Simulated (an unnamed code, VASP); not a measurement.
# Cross-check of SnSe2 between VASP and the unnamed code, part 2 of 2

Aim: how closely do two programs agree when they are given the same cell, functional and k mesh? The cell is taken from a series of runs on this material, whose earlier steps may have relaxed, scaled, displaced or heated it; both programs get it as it stands.

VASP 6.6.1 and the unnamed code.

So far: The structure; VASP: zone-centre phonons, PBE, pair 1.

## (3) the unnamed code: zone-centre phonons, PBE, pair 1

Level of this step: the unnamed code beside VASP: Kohn-Sham DFT, plane waves, PBE (unnamed code).

The unnamed code runs on its PAW soft_1 files.

The same cell, functional, mesh and smearing now go to the unnamed code, which takes its cutoff from its data sets.

Input file input.yaml:

```yaml
crystal:
  lattice:
    - [3.794194891, 0.0, 0.0]
    - [-1.8970974455, 3.3187278542, 0.0]
    - [0.0, 0.0, 30.46]
  atoms:
    - { symbol: Sn, position: [0.3336109447, 0.6672218895, 0.3282994091] }
    - { symbol: Se, position: [0.666527861, 0.3330557219, 0.3848818826] }
    - { symbol: Se, position: [0.666527861, 0.3330557219, 0.2717169356] }
  periodic: [true, true, false]
kpoints:
  mp_grid: { grid: [12, 12, 1] }
hamiltonian:
  xc: pbe
  pseudopotentials: { kind: paw, paw: { folder: soft_1 } }
scf:
  occupations: { method: gaussian, width: 0.1 }
output:
  eigenvalues: true
phonons:
  method: dfpt
```

Command:

```bash
$ dft run input.yaml --threads 4 --pin off --max-ram 16384MiB --backend cpu --events-out ev --progress --plain --runs-dir out
```

Numbers of over 12 decimals in the logs are rounded to 6 here.

Output:

```text
Warning: crystal.symmetry: narrowed to the stabiliser of the run's FFT grids — unitary ops 4 → 2. A phonons.method: dfpt run fills in the rows of the dynamical matrix that it does not solve by its symmetry operations, which is exact only for operations that map its FFT grids onto themselves: filled in by any other, the frequencies could depend on the order in which like atoms are typed, or, by more than the grids' own error, on where the crystal sits among the grids' points. Excluded: 2 operations. The run can therefore solve more perturbations, solve them on more k-points, or both, and cost more. [rest of the remark cut]
Engine: dft, aarch64-unknown-linux-gnu
Pseudopotentials: kind: paw
Pseudopotential: Sn, paw, valence charge 14, recommended cutoff 420 eV (normal), soft_1/Sn.paw
Pseudopotential: Se, paw, valence charge 16, recommended cutoff 420 eV (normal), soft_1/Se.paw
Functional definition: PBE
  parameter kappa = 0.804
  parameter beta = 0.066725
  exchange = pbe_x(kappa = kappa, mu = beta*pi^2/3)
  correlation = pbe_c(beta = beta)
Crystal: 3 atoms, lattice volume = 383.549 Å³
Basis set: ecut = 420 eV, 7501 PW (Γ), exchange–correlation on 54×54×432 points (8 copies of the dense FFT grid, shifted against one another)
Bands: 28, of which v1, the nominal top of the filled ones, is band 23 counted from 1 (22 counted from 0)
Symmetry: 4 space group operations
k-points: 43 of 144 (irreducible under 2 space group operations, time reversal used)
Non-local potential: Sn, projectors of the file, l = 0: 2, l = 1: 2, l = 2: 2, l = 3: 1
Non-local potential: Se, projectors of the file, l = 0: 2, l = 1: 2, l = 2: 3, l = 3: 1
PAW form: soft (Blöchl's): semilocal exchange-correlation on the pseudo side does not see the compensation charge
PAW one-centre angular grid: Sn, 590 points (default); XC on 64 Gauss nodes
PAW one-centre angular grid: Se, 590 points (default); XC on 64 Gauss nodes
Initial density: superposition of atomic densities (neutral atoms: chi_scale 0, normalization atom)
Initial wavefunctions: pseudopotential atomic-orbital guess
Functional: x = pbe(κ = 0.804, μ = 0.219515), c = pbe(β = 0.066725)
iter 1 solved again at ethr=3.00e-3 eV; its pass at ethr=3.10e-3 eV (dr2=1.38e0 eV) is discarded
SCF iter   1: F=—  HF=-16963.074665 eV  |F-HF|=—  |Δ(HF+E_count)|=         —  Δρ=1.39e-2  dr2=1.39e0  ethr=3.00e-3  ⟨swp⟩=1.1  Hψ=9387  notcnv=0
preconditioner: auto → Resta (q_TF=auto, 1.916 Å⁻¹)  ε∞=1.6  [insulator: Δε(μ)=0.355 eV  Ē_g=9.504 eV  σ=0.100 eV  W_gap=0.99  n_scr=28 (ndim 8)  ℏωp=7.6 eV  f_vac=0.762  D(μ)=0.01/eV (n_scr^D=0)  ε∞_Penn≈1.6  vacuum switching on, ρ_ref=6.6e-3 e/Å³]
SCF iter   2: F=—  HF=-16962.732003 eV  |F-HF|=—  |Δ(HF+E_count)|=   3.43e-1  Δρ=5.97e-3  dr2=2.14e-1  ethr=3.00e-3  ⟨swp⟩=4.1  Hψ=2259  notcnv=0
preconditioner: auto → LDOS  [metal: Δε(μ)=0.028 eV  Ē_g=9.234 eV  σ=0.100 eV  W_gap=0.16  n_scr=28 (ndim 8)  ℏωp=7.6 eV  f_vac=0.764  D(μ)=0.75/eV (n_scr^D=4)  β→1.0]
SCF iter   3: F=—  HF=-16962.709612 eV  |F-HF|=—  |Δ(HF+E_count)|=   2.24e-2  Δρ=2.62e-3  dr2=8.28e-2  ethr=4.65e-4  ⟨swp⟩=4.2  Hψ=3198  notcnv=0  defer=34
SCF iter   4: F=—  HF=-16962.693722 eV  |F-HF|=—  |Δ(HF+E_count)|=   1.59e-2  Δρ=6.98e-4  dr2=4.21e-3  ethr=1.80e-4  ⟨swp⟩=3.2  Hψ=1907  notcnv=0  defer=34
SCF iter   5: F=—  HF=-16962.693137 eV  |F-HF|=—  |Δ(HF+E_count)|=   5.86e-4  Δρ=1.49e-4  dr2=5.09e-5  ethr=9.15e-6  ⟨swp⟩=3.1  Hψ=1951  notcnv=0  defer=34
SCF iter   6: F=—  HF=-16962.693161 eV  |F-HF|=—  |Δ(HF+E_count)|=   2.43e-5  Δρ=5.32e-5  dr2=6.79e-6  ethr=1.11e-7  ⟨swp⟩=3.3  Hψ=2597  notcnv=0  defer=34
SCF iter   7: F=—  HF=-16962.693172 eV  |F-HF|=—  |Δ(HF+E_count)|=   1.12e-5  Δρ=7.06e-6  dr2=1.29e-7  ethr=1.48e-8  ⟨swp⟩=3.6  Hψ=2021  notcnv=0  defer=34
SCF iter   8: F=—  HF=-16962.693212 eV  |F-HF|=—  |Δ(HF+E_count)|=   3.97e-5  Δρ=1.98e-6  dr2=8.32e-9  ethr=2.79e-10  ⟨swp⟩=3.0  Hψ=2416  notcnv=0  defer=34
SCF iter   9: F=—  HF=-16962.693212 eV  |F-HF|=—  |Δ(HF+E_count)|=   1.68e-8  Δρ=7.88e-7  dr2=1.49e-9  ethr=1.81e-11  ⟨swp⟩=3.0  Hψ=2426  notcnv=0  defer=34
SCF iter  10: F=—  HF=-16962.693212 eV  |F-HF|=—  |Δ(HF+E_count)|=  2.98e-10  Δρ=2.03e-7  dr2=8.46e-11  ethr=3.24e-12  ⟨swp⟩=2.6  Hψ=2249  notcnv=0  defer=34
SCF iter  11: F=-16962.693212 eV  HF=-16962.693212 eV  |F-HF|=6.55e-11  |Δ(HF+E_count)|=  1.09e-11  Δρ=4.45e-8  dr2=9.21e-12  ethr=1.00e-12  ⟨swp⟩=19.6  Hψ=9098  notcnv=0
SCF 1 converged in 11 iterations: F = -16962.693212 eV  dr2 = 9.21e-12
  greatest PAW one-centre occupation: 1.000 electrons in one spin orbital (limit 2), on the Se atom at site 1 (counted from 0), in its partial waves of l = 2
DFPT response loops at Γ: preconditioner auto → none (partly filled bands, converged f_vac=0.766); β = 0.50; Broyden in place of MSR1
SCF converged after 11 iterations
Free energy (F): -16962.693212 eV
Harris-Foulkes:  -16962.693212 eV  (|F-HF|=6.55e-11)
Internal energy: -16962.690038 eV  (E = F + TS)
E sigma→0 (E₀):  -16962.691625 eV
Entropy (-TS):   -0.003175 eV (-1.058 meV/atom)
Fermi energy:    -5.663225 eV
--- Per-component energies (eV) ---
  E_band       = -1504.059025
  E_kinetic    = 387.622808
  E_local      = -95757.631560  (includes V_loc(G=0)·N_el)
  E_nonlocal   = -563.622753
  E_hartree    = 47695.501583
  E_xc         = -294.109529
  E_vxc        = -258.455768  (∫ρ·V_xc dr)
  E_paw        = -8631.544706  (= ΣΔE_a)
  E_vpaw       = -702.974418  (= ΣTr[D̂ρ^β])
  E_aug_tail   = -0.000439  (compensation charges beyond the density's cutoff)
  E_ewald      = 40201.094559
  E_smearing   = -0.003175  (= −TS)
  E_closure    = 0.000000  (closes the sum)
  Σ components = -16962.693212   (vs F -16962.693212, Δ=0.00e0)
--- Band table (eV; the first three rows and the last of 43) ---
  k-point 0: bands = [... 19 lower, -6.5366, -6.4791, -5.7203, -5.6723, -5.2229, -2.1913, -1.6774 (-1.6774°), -1.5905, ... 1 higher]
  k-point 1: bands = [... 19 lower, -7.1778, -6.6075, -6.1094, -5.7237, -4.7556, -1.9643, -1.7938 (-1.7938°), -1.4458, ... 1 higher]
  k-point 2: bands = [... 19 lower, -7.4945, -6.9197, -6.6884, -5.8581, -4.3920, -2.3951, -1.1341 (-1.1341°), -1.1224, ... 1 higher]
  k-point 42: bands = [... 19 lower, -9.2036, -9.0431, -7.3768, -6.1291, -4.7690, -2.8137, -0.8326, -0.2846, ... 1 higher]
  ° read free of the cell's end (the report's vacuum.weakly_bound_levels)
--- Phonons (Γ-DFPT): 9 representative perturbations + reference, on 43 of 144 k-points (Σ response iterations 30) ---
  ASR residual: 8.649e-5 → 0.000e0 eV/Å²; symmetrization residual: 2.042e-5 eV/Å²
  The last average, over the group as it would stand without the narrowing to the FFT grids, took up to 1.421e-5 eV/Å² of the zone centre's force constants
  ASR residual per site (eV/Å²): 8.65e-5 2.66e-5 1.85e-5
  Γ frequencies (cm⁻¹): -88.10 -86.41 0.00 0.00 0.00 127.49 129.38 199.47 227.70
  non-analytic LO–TO correction: not included (Born effective charges unavailable; polar crystals: no LO–TO splitting at Γ)
```

Elapsed: 2.2 min, on 4 threads of Arm Neoverse V1, shared host; peak memory 1.8 GiB.

## (4) Side by side

Known differences besides the potentials themselves: the unnamed code cuts the interaction across the vacuum, VASP repeats the sheet without a dipole correction; the data sets hold 46 valence electrons in the unnamed code (on its PAW soft_1 files) and 26 in VASP; the cutoff is 420 eV in the unnamed code and 500 eV in VASP. Total energies have different zeros and are not compared.

The two programs side by side:

| quantity | unnamed code | VASP | difference |
| --- | --- | --- | --- |
| optical mode 1 (imaginary, printed as negative) (cm⁻¹) | -88.1 | -88.2 | +0.1 |
| optical mode 2 (imaginary, printed as negative) (cm⁻¹) | -86.4 | -86.7 | +0.2 |
| optical mode 3 (cm⁻¹) | 127.5 | 127.3 | +0.15 % |
| optical mode 4 (cm⁻¹) | 129.4 | 129.7 | -0.24 % |
| optical mode 5 (cm⁻¹) | 199.5 | 199.8 | -0.16 % |
| optical mode 6 (cm⁻¹) | 227.7 | 228.0 | -0.14 % |

Modes are paired by rising frequency, not by their patterns, so a pair may set unlike modes beside each other; they are those without the splitting of longitudinal modes. Where the cell holds vacuum, a pressure given here is an average over it and none of the material.

## (5) VASP: zone-centre phonons, PBE, pair 2

Second derivatives magnify differences that forces hide, and they need a tight electronic threshold.

Input file INCAR:

```
SYSTEM = SnSe2
PREC = Accurate
ENCUT = 500
EDIFF = 1E-08
NELM = 120
ISMEAR = 0
SIGMA = 0.1
LREAL = .FALSE.
ALGO = Normal
GGA = PE
NBANDS = 19
LORBIT = 11
LWAVE = .FALSE.
LCHARG = .FALSE.
ISIF = 2
IBRION = 8
LASPH = .TRUE.
GGA_COMPAT = .FALSE.
NELMDL = -8
KPAR = 2
```

Input file POSCAR:

```
SnSe2
1.0
    3.8321368400      0.0000000000      0.0000000000
   -1.9160684200      3.3187278542      0.0000000000
    0.0000000000      0.0000000000     30.4600000000
Sn Se
1 2
Direct
    0.3333333333      0.6666666667      0.3282994091
    0.6666666666      0.3333333334      0.3848208896
    0.6666666666      0.3333333334      0.2717779285
```

Input file KPOINTS:

```
Automatic mesh
0
Gamma
12 12 1
0 0 0
```

The projector-augmented-wave data sets are Sn_d and Se (PBE family, release 64).

Command:

```bash
$ mpirun -np 2 vasp_std
```

Output:

```text
[... set-up lines as in an earlier step ...]
 entering main loop
       N       E                     dE             d eps       ncg     rms          rms(c)
DAV:   1     0.172803549881E+03    0.17280E+03   -0.10222E+04   874   0.989E+02
DAV:   2     0.941312935873E+01   -0.16339E+03   -0.16011E+03  1008   0.213E+02
DAV:   3    -0.109309130223E+02   -0.20344E+02   -0.20281E+02   933   0.848E+01
DAV:   4    -0.114337662041E+02   -0.50285E+00   -0.50218E+00   947   0.166E+01
[...]
DAV:  26    -0.110708504103E+02   -0.45469E-07    0.16672E-09   654   0.480E-05    0.304E-05
DAV:  27    -0.110708504360E+02   -0.25731E-07    0.16592E-09   682   0.410E-05    0.165E-05
DAV:  28    -0.110708504438E+02   -0.77707E-08    0.18301E-09   615   0.248E-05
   1 F= -.11070850E+02 E0= -.11069356E+02  d E =-.298865E-02
 Linear response reoptimize wavefunctions to high precision
DAV:   1    -0.110708504456E+02   -0.17353E-08    0.18665E-09   649   0.123E-05
DAV:   2    -0.110708504455E+02    0.52751E-10    0.18686E-09   493   0.604E-06
[...]
RMM:  11    -0.790063562355E-01   -0.79557E-07    0.57819E-09  5783   0.242E-05    0.399E-06
RMM:  12    -0.790063786459E-01   -0.22410E-07    0.43637E-10  5947   0.132E-05    0.161E-06
RMM:  13    -0.790063765489E-01    0.20970E-08    0.11225E-10  5072   0.693E-06    0.736E-07
 first order change of Fermi-energy  -0.23974E-04
 force on displaced ion       2 direction 1 :   0.153   0.000  -0.001
 Linear response progress:
  Degree of freedom:   4/  4
       N       E                     dE             d eps       ncg     rms          rms(c)
RMM:   1    -0.116099242487E+00   -0.11610E+00    0.57816E-02  1575   0.142E+00
RMM:   2    -0.113670897159E+00    0.24283E-02   -0.31880E-03  1302   0.272E-01    0.938E-02
RMM:   3    -0.113470210958E+00    0.20069E-03   -0.31610E-04  1401   0.935E-02    0.471E-02
RMM:   4    -0.113408921458E+00    0.61290E-04   -0.77449E-05  1404   0.427E-02    0.280E-02
[...]
RMM:  16    -0.113424963416E+00   -0.24131E-07    0.78317E-08  1437   0.403E-05    0.352E-06
RMM:  17    -0.113424980279E+00   -0.16864E-07   -0.15517E-08  1491   0.327E-05    0.251E-06
RMM:  18    -0.113424980597E+00   -0.31793E-09    0.42482E-08  1429   0.150E-05    0.126E-06
 first order change of Fermi-energy   0.26206E+00
 force on displaced ion       2 direction 3 :  -0.000   0.000  -8.998
 Linear response finished
```

Parts of OUTCAR (step 5):

```text
  Total       -0.6670986     -0.6670986      0.0342778      0.0000000      0.0000000      0.0000000
  in kB       -2.7590404     -2.7590404      0.1417690      0.0000000      0.0000000      0.0000000
  external PRESSURE =      -1.7921039 kB  Pullay stress =       0.0000000 kB

 POSITION                                       TOTAL-FORCE (eV/Angst)
 -----------------------------------------------------------------------------------
     -0.00000      2.21249     10.00000         0.000000     -0.000000     -0.000000
      1.91607      1.10624     11.72164        -0.000000      0.000000      0.013552
      1.91607      1.10624      8.27836        -0.000000      0.000000     -0.013552
 -----------------------------------------------------------------------------------
    total drift:                                0.000000     -0.000000      0.000081

[... 2 further parts left out ...]
```

## (6) the unnamed code: zone-centre phonons, PBE, pair 2

The same cell, functional, mesh and smearing now go to the unnamed code, which takes its cutoff from its data sets.

The cell is taken from a series of runs on this material, whose earlier steps may have relaxed, scaled, displaced or heated it; both programs get it as it stands.

input.yaml, the sections that differ from step 3:

```yaml
crystal:
  lattice:
    - [3.83213684, 0.0, 0.0]
    - [-1.91606842, 3.3187278542, 0.0]
    - [0.0, 0.0, 30.46]
  atoms:
    - { symbol: Sn, position: [0.3333333333, 0.6666666667, 0.3282994091] }
    - { symbol: Se, position: [0.6666666667, 0.3333333333, 0.3848208896] }
    - { symbol: Se, position: [0.6666666667, 0.3333333333, 0.2717779285] }
  periodic: [true, true, false]
# kpoints, hamiltonian, scf, output, phonons: as in step 3
```

Command:

```bash
$ dft run input.yaml --threads 4 --pin off --max-ram 16384MiB --backend cpu --events-out ev --progress --plain --runs-dir out
```

Output:

```text
[...]
Crystal: 3 atoms, lattice volume = 387.385 Å³
Basis set: ecut = 420 eV, 7553 PW (Γ), exchange–correlation on 54×54×432 points (8 copies of the dense FFT grid, shifted against one another)
Bands: 28, of which v1, the nominal top of the filled ones, is band 23 counted from 1 (22 counted from 0)
Symmetry: 12 space group operations
[...]
k-point 42: bands = [... 19 lower, -9.1703, -9.0359, -7.3792, -6.1278, -4.7809, -2.8093, -0.8429, -0.3031, ... 1 higher]
  ° read free of the cell's end (the report's vacuum.weakly_bound_levels)
[...]
ASR residual: 8.614e-5 → 0.000e0 eV/Å²; symmetrization residual: 3.528e-5 eV/Å²
[...]
ASR residual per site (eV/Å²): 8.07e-5 2.92e-6 8.61e-5
  Γ frequencies (cm⁻¹): -89.30 -89.30 0.00 0.00 0.00 126.65 126.65 199.62 225.99
[...]
[key lines of the parts left out:]
SCF converged after 11 iterations
Free energy (F): -16962.689013 eV
Fermi energy:    -5.696535 eV
```

Elapsed: 1.8 min, on 4 threads of Arm Neoverse V1, shared host; peak memory 1.8 GiB.

## (7) Comparison

What differs besides the data sets and the points named for the pairs above, as far as they apply: the data sets hold 46 valence electrons in the unnamed code (on its PAW soft_1 files) and 26 in VASP. Total energies have different zeros and are not compared.

The two programs side by side:

```csv
quantity,unnamed code,VASP,difference
"optical mode 1 to 2 (imaginary, printed as negative) (cm⁻¹)",-89.3,-89.3,0.0
optical mode 3 to 4 (cm⁻¹),126.7,126.4,+0.24 %
optical mode 5 (cm⁻¹),199.6,199.9,-0.16 %
optical mode 6 (cm⁻¹),226.0,226.3,-0.13 %
```

Modes are paired by rising frequency, not by their patterns, so a pair may set unlike modes beside each other; they are those without the splitting of longitudinal modes. Where the cell holds vacuum, a pressure given here is an average over it and none of the material.

## (8) Results

```
r.m.s. difference of the optical zone-centre modes, each program's sorted by frequency (zone-centre phonons, PBE, pair 1) : 0.26 cm⁻¹
r.m.s. difference of the optical zone-centre modes, each program's sorted by frequency (zone-centre phonons, PBE, pair 2) : 0.25 cm⁻¹
```

In words: The r.m.s. difference of the optical zone-centre modes, each program's sorted by frequency is 0.26 cm⁻¹ (zone-centre phonons, PBE, pair 1). The data sets hold unlike numbers of valence electrons (46 in the unnamed code and 26 in VASP), so part of the differences may come from the potentials. Such differences can come from data sets, numerical settings and the points named under the comparisons, not from the functional's error against experiment.

[Lines on the potential files, build, host, timing and source positions are cut from VASP's logs without a mark.]

[Logs are printed without paths, hosts, clocks, repeated set-up lines and the standing remarks that a program may print on its own settings, such as how far it seeks lower states.]

[Hosts, paths, dates, database ids (printed as entryN), source tags and the programs' standing remarks are cut or masked in the printed files.]

[VASP runs that did not converge can be left out without a line of their own.]
